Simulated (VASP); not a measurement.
# BaHfSb2 (alpha-NaFeO2 type (invented)) (R-3m) in VASP: single point with LDA

Aim: the single point of BaHfSb2 (alpha-NaFeO2 type (invented)) with LDA.

Program: VASP 6.6.1. These are calculated values, not measurements. Logs are shortened: lines on timing, memory, paths and dates and some standing lists are left out, and cuts for length are marked.

## (1) The cell of the first run

The structure is trigonal, space group R-3m (No. 166). The conventional cell has a = 4.237 Å, b = 4.237 Å, c = 23.125 Å, α = 90.00°, β = 90.00°, γ = 120.00°. Within 4.6 Å of Ba (site symmetry -3m) lie 6 Sb at 3.36 Å and 6 Ba at 4.24 Å and 6 Hf at 4.57 Å. Within 3.8 Å of Hf (site symmetry -3m) lie 6 Sb at 2.90 Å. Sb (site symmetry 3m) has 3 Hf at 2.90 Å and 3 Ba at 3.36 Å and 3 Sb at 3.95 Å within 4.0 Å.

## (2) Single point, LDA

Contents of INCAR:

```
PREC     = Accurate       # precision mode
ENCUT    = 520            # plane-wave cutoff, eV
EDIFF    = 1E-7           # SCF threshold, eV
ISMEAR   = 0              # smearing method
SIGMA    = 0.1            # smearing width, eV
LREAL    = False          # projectors in reciprocal space
LASPH    = True           # aspherical terms in the spheres
NELM     = 80             # most SCF steps
ALGO     = Normal         # electronic algorithm
ISIF     = 2              # what is computed and relaxed
LWAVE    = False          # write WAVECAR
LCHARG   = False          # write CHGCAR
GGA      = CA             # functional
NBANDS   = 23             # bands
```

Contents of KPOINTS:

```
regular mesh
0
Gamma
  12 12 12
```

Contents of POSCAR:

```
BaHfSb2
1.0
    2.1186542588      1.2232056067      7.7084714102
   -2.1186542588      1.2232056067      7.7084714102
    0.0000000000     -2.4464112133      7.7084714102
Ba Hf Sb
1 1 2
Direct
    1.0000000000      0.0000000000      0.0000000000
    0.5000000000      0.5000000000      0.5000000000
    0.2337336893      0.2337336893      0.2337336893
    0.7662663107      0.7662663107      0.7662663107
```

Potentials or basis: VASP PAW LDA potentials, release 64 (Ba_sv, Hf_pv, Sb).

Started as:

```
cat potpaw_LDA.64/Ba_sv/POTCAR potpaw_LDA.64/Hf_pv/POTCAR potpaw_LDA.64/Sb/POTCAR > POTCAR
mpirun -np 1 vasp_std > vasp.out
```

OUTCAR:

```text
PREC = Accurate
   ENCUT = 520
   EDIFF = 1E-7
   ISMEAR = 0
   LREAL = False
   LASPH = True
   NELM = 80
   ISIF = 2
   GGA = CA

 ion  position               nearest neighbor table
   1  0.000  0.000  0.000-   4 3.36   4 3.36   3 3.36   3 3.36   4 3.36   3 3.36
   2  0.500  0.500  0.500-   3 2.90   3 2.90   4 2.90   4 2.90   3 2.90   4 2.90
   3  0.234  0.234  0.234-   2 2.90   2 2.90   2 2.90   1 3.36   1 3.36   1 3.36
   4  0.766  0.766  0.766-   2 2.90   2 2.90   2 2.90   1 3.36   1 3.36   1 3.36

  LATTYP: Found a trigonal (rhomboedric) cell.
 ALAT       =     8.0873641755
 COS(alpha) =     0.8627424709

  Lattice vectors:

 A1 = (   2.1186542588,   1.2232056067,   7.7084714102)
 A2 = (  -2.1186542588,   1.2232056067,   7.7084714102)
 A3 = (   0.0000000000,  -2.4464112133,   7.7084714102)

Analysis of symmetry for initial positions (statically):
=====================================================================
 Subroutine PRICEL returns:
 Original cell was already a primitive cell.

 Routine SETGRP: Setting up the symmetry group for a
 trigonal (rhombohedral) supercell.

 Subroutine GETGRP returns: Found 12 space group operations
 (whereof 12 operations were pure point group operations)
 out of a pool of 12 trial point group operations.

The static configuration has the point symmetry D_3d.

Analysis of symmetry for dynamics (positions and initial velocities):
=====================================================================
 Subroutine PRICEL returns:
 Original cell was already a primitive cell.

 Routine SETGRP: Setting up the symmetry group for a
 trigonal (rhombohedral) supercell.

 Subroutine GETGRP returns: Found 12 space group operations
 (whereof 12 operations were pure point group operations)
 out of a pool of 12 trial point group operations.

The dynamic configuration has the point symmetry D_3d.

 Subroutine INISYM returns: Found 12 space group operations
 (whereof 12 operations are pure point group operations),
 and found     1 'primitive' translations

----------------------------------------------------------------------------------------

                                     Primitive cell

  volume of cell :     119.8613

  direct lattice vectors                    reciprocal lattice vectors
     2.118654259  1.223205607  7.708471410     0.235998865  0.136254008  0.043242469
    -2.118654259  1.223205607  7.708471410    -0.235998865  0.136254008  0.043242469
     0.000000000 -2.446411213  7.708471410     0.000000000 -0.272508016  0.043242469

  length of vectors
     8.087364175  8.087364175  8.087364175     0.275917615  0.275917615  0.275917615

  position of ions in fractional coordinates (direct lattice)
     0.000000000  0.000000000  0.000000000
     0.500000000  0.500000000  0.500000000
     0.233733689  0.233733689  0.233733689
     0.766266311  0.766266311  0.766266311

  ion indices of the primitive-cell ions
   primitive index   ion index
                 1           1
                 2           2
                 3           3
                 4           4

----------------------------------------------------------------------------------------

 KPOINTS: regular mesh

Automatic generation of k-mesh.
 Grid dimensions read from file:
 generate k-points for:   12   12   12

 Generating k-lattice:

  Cartesian coordinates                     Fractional coordinates (reciprocal lattice)
     0.019666572  0.011354501  0.003603539     0.083333333 -0.000000000 -0.000000000
    -0.019666572  0.011354501  0.003603539    -0.000000000  0.083333333 -0.000000000
     0.000000000 -0.022709001  0.003603539     0.000000000  0.000000000  0.083333333

  Length of vectors
     0.022993135  0.022993135  0.022993135

  Shift w.r.t. Gamma in fractional coordinates (k-lattice)
     0.000000000  0.000000000  0.000000000

 Subroutine IBZKPT returns following result:
 ===========================================

 Found    189 irreducible k-points:

 Following reciprocal coordinates:
            Coordinates               Weight
  0.000000  0.000000  0.000000      1.000000
  0.083333  0.000000 -0.000000      6.000000
  0.166667 -0.000000  0.000000      6.000000
  0.250000 -0.000000  0.000000      6.000000
  0.333333 -0.000000 -0.000000      6.000000
  0.416667  0.000000 -0.000000      6.000000
[... 16 lines left out ...]
  0.500000  0.166667 -0.000000     12.000000
 -0.416667  0.166667  0.000000     12.000000
 [... further k-points ...]
   k-points           NKPTS =    189   k-points in BZ     NKDIM =    189   number of bands    NBANDS=     23
   number of dos      NEDOS =    301   number of ions     NIONS =      4
   total plane-waves  NPLWV = 216000
   dimension x,y,z NGX =    60 NGY =   60 NGZ =   60
   dimension x,y,z NGXF=   120 NGYF=  120 NGZF=  120
   ions per type =               1   1   2
   NGX,Y,Z   is equivalent  to a cutoff of  12.33, 12.33, 12.33 a.u.
   NGXF,Y,Z  is equivalent  to a cutoff of  24.67, 24.67, 24.67 a.u.
 SYSTEM =  unknown system
   PREC   = accura    normal or accurate (medium, high low for compatibility)
   ISTART =      0    job   : 0-new  1-cont  2-samecut
   ICHARG =      2    charge: 1-file 2-atom 10-const
   ISPIN  =      1    spin polarized calculation?
   LNONCOLLINEAR =      F non collinear calculations
   LSORBIT =      F    spin-orbit coupling
   LASPH  =      T    aspherical Exc in radial PAW
   ENCUT  =  520.0 eV  38.22 Ry    6.18 a.u.  15.04 15.04 15.04*2*pi/ulx,y,z
   NELM   =     80;   NELMIN=  2; NELMDL= -5     # of ELM steps
   EDIFF  = 0.1E-06   stopping-criterion for ELM
   LREAL  =      F    real-space projection
   EDIFFG = 0.1E-05   stopping-criterion for IOM
   NSW    =      0    number of steps for IOM
   IBRION =     -1    ionic relax: 0-MD 1-quasi-New 2-CG
   NFREE  =      0    steps in history (QN), initial steepest desc. (CG)
   ISIF   =      2    stress and relaxation
   ISYM   =      2    0-nonsym 1-usesym 2-fastsym
   POTIM  = 0.5000    time-step for ionic-motion
   TEBEG  =    0.0;   TEEND  =   0.0 temperature during run
   PSTRESS=    0.0 pullay stress
   NELECT =      30.0000    total number of electrons
   NUPDOWN=      -1.0000    fix difference up-down
   EMIN   =  10.00;   EMAX   =-10.00  energy-range for DOS
   EFERMI =   0.00;   METHOD = LEGACY
   ISMEAR =     0;   SIGMA  =   0.10  broadening in eV -4-tet -1-fermi 0-gaus
   EFERMI_NEDOS =   21; number of points for ismear=-14 and -15
   IALGO  =     38    algorithm
   IMIX   =      4    mixing-type and parameters
     AMIX     =   0.40;   BMIX     =  1.00
     AMIX_MAG =   1.60;   BMIX_MAG =  1.00
  volume/ion in A,a.u.               =      29.97       202.22
  Fermi-wavevector in a.u.,A,eV,Ry     =   1.031705  1.949640 14.482250  1.064415
  Thomas-Fermi vector in A             =   2.165866
   LORBIT       =      0    0 simple, 1 ext, 2 COOP (PROOUT), +10 PAW based schemes
   GGA     = CA    functional components
   LHFCALC =     F    Hartree Fock is set to
   AEXX    =    0.0000 exact exchange contribution
   IVDW    =     0    specifies the selected vdW correction
   LEPSILON=     F    determine dielectric tensor
   LRPA    =     F    only Hartree local field effects (RPA)
 non-spin polarized calculation
 Gauss-broadening in eV      SIGMA  =   0.10
  energy-cutoff  :      520.00
  volume of cell :      119.86
 maximum number of plane-waves:      3254
   NGX = 31   NGY = 31   NGZ = 31

 number of electron      30.0000001 magnetization

 Free energy of the ion-electron system (eV)
  ---------------------------------------------------
  ext. energy  EPLUGINS =         0.00000000
  ---------------------------------------------------
  free energy    TOTEN  =       -25.61815043 eV

  energy without entropy =      -25.61333214  energy(sigma->0) =      -25.61574129

 E-fermi :   5.2020     XC(G=0):  -9.9416

 val. band max:        5.1960487230   @ k =  -0.3333  -0.3333   0.0833
 cond. band min:       5.2129167899   @ k =   0.5000   0.4167  -0.0000
 fundamental gap:      0.0168680669
 Fermi energy:         5.2019810376

 k-point     1 :       0.0000    0.0000    0.0000
  band No.  band energies     occupation
      1     -26.0186      2.00000
      2     -26.0186      2.00000
      3     -25.9809      2.00000
      4     -22.4376      2.00000
      5      -8.0819      2.00000
      6      -7.4649      2.00000
[... 15 lines left out ...]
     22       8.9036      0.00000
     23       8.9075      0.00000

 k-point     2 :       0.0833    0.0000   -0.0000
  band No.  band energies     occupation
      1     -26.0211      2.00000
      2     -26.0192      2.00000
      3     -25.9803      2.00000
      4     -22.4335      2.00000
      5      -8.0633      2.00000
      6      -7.5275      2.00000
[... 15 lines left out ...]
     22       8.9221      0.00000
     23       8.9251      0.00000

 k-point     3 :       0.1667   -0.0000    0.0000
  band No.  band energies     occupation
      1     -26.0279      2.00000
      2     -26.0207      2.00000
      3     -25.9789      2.00000
      4     -22.4220      2.00000
      5      -8.0113      2.00000
      6      -7.6873      2.00000
[... 15 lines left out ...]
     22       9.0530      0.00000
     23       9.1076      0.00000

 k-point     4 :       0.2500   -0.0000    0.0000
  band No.  band energies     occupation
      1     -26.0371      2.00000
      2     -26.0227      2.00000
      3     -25.9769      2.00000
      4     -22.4064      2.00000
      5      -7.9448      2.00000
      6      -7.8784      2.00000
[... 15 lines left out ...]
     22       8.7686      0.00000
     23       9.5362      0.00000

 k-point     5 :       0.3333   -0.0000   -0.0000
  band No.  band energies     occupation
      1     -26.0463      2.00000
      2     -26.0247      2.00000
      3     -25.9749      2.00000
      4     -22.3906      2.00000
      5      -8.0760      2.00000
      6      -7.8515      2.00000
[... 434 lines left out ...]
 k-point    22 :       0.4167    0.1667   -0.0000
  band No.  band energies     occupation
      1     -26.0461      2.00000
      2     -26.0290      2.00000
      3     -25.9741      2.00000
      4     -22.3848      2.00000
      5      -8.0644      2.00000
      6      -7.8347      2.00000
[... 15 lines left out ...]
     22       8.9402      0.00000
     23       9.6783      0.00000

 k-point    23 :       0.5000    0.1667   -0.0000
  band No.  band energies     occupation
      1     -26.0506      2.00000
      2     -26.0316      2.00000
      3     -25.9729      2.00000
      4     -22.3747      2.00000
      5      -8.1488      2.00000
      6      -7.7816      2.00000
[... 15 lines left out ...]
     22       9.4602      0.00000
     23       9.7469      0.00000

 k-point    24 :      -0.4167    0.1667    0.0000
  band No.  band energies     occupation
      1     -26.0522      2.00000
      2     -26.0326      2.00000
      3     -25.9724      2.00000
      4     -22.3710      2.00000
      5      -8.1789      2.00000
      6      -7.7593      2.00000
[... 15 lines left out ...]
     22       9.3239      0.00000
     23       9.8600      0.00000

 [... further k-points ...]
[... 5 lines left out ...]
  --------------------------------------------------------------------------------------
  -------------------------------------------------------------------------------------
  Total        0.3011053      0.3011053      0.3303003      0.0000000      0.0000000      0.0000000
  in kB        4.0248520      4.0248520      4.4150991      0.0000000      0.0000000      0.0000000
  external PRESSURE =       4.1549344 kB  Pullay stress =       0.0000000 kB

 VOLUME and BASIS-vectors are now :
 -----------------------------------------------------------------------------
  energy-cutoff  :      520.00
  volume of cell :      119.86
      direct lattice vectors                 reciprocal lattice vectors
     2.118654259  1.223205607  7.708471410     0.235998865  0.136254008  0.043242469
    -2.118654259  1.223205607  7.708471410    -0.235998865  0.136254008  0.043242469
     0.000000000 -2.446411213  7.708471410     0.000000000 -0.272508016  0.043242469

 POSITION                                       TOTAL-FORCE (eV/Angst)
 -----------------------------------------------------------------------------------
      0.00000      0.00000      0.00000         0.000000     -0.000000      0.000000
      0.00000      0.00000     11.56271        -0.000000     -0.000000      0.000000
      0.00000      0.00000      5.40519         0.000000     -0.000000     -0.053741
      0.00000      0.00000     17.72023         0.000000      0.000000      0.053741
 -----------------------------------------------------------------------------------
    total drift:                               -0.000000     -0.000000      0.000000

  FREE ENERGIE OF THE ION-ELECTRON SYSTEM (eV)
  ---------------------------------------------------
  free  energy   TOTEN  =       -25.6181504299 eV

  energy  without entropy=      -25.6133321404  energy(sigma->0) =      -25.61574129
```

Wall time 19 min (1 thread of Intel Xeon Platinum 8259CL at 2.50GHz (Skylake/Cascade Lake), shared host); peak memory 0.81 GiB.

Results:

```yaml
Free_energy: -25.6182 eV
Pressure: 0.4 GPa
Largest_force: 0.054 eV/Å
Band_gap_on_the_k_mesh: zero (bands 15 and 16 overlap by 1.32 eV)
```

Forces on the atoms (eV/Å):
```
Ba   0.000  0.000  0.000
Hf   0.000  0.000  0.000
Sb   0.000  0.000 -0.054
Sb   0.000  0.000  0.054
```

Caveat: spin-orbit coupling is left out, which moves the levels of the heavy elements.
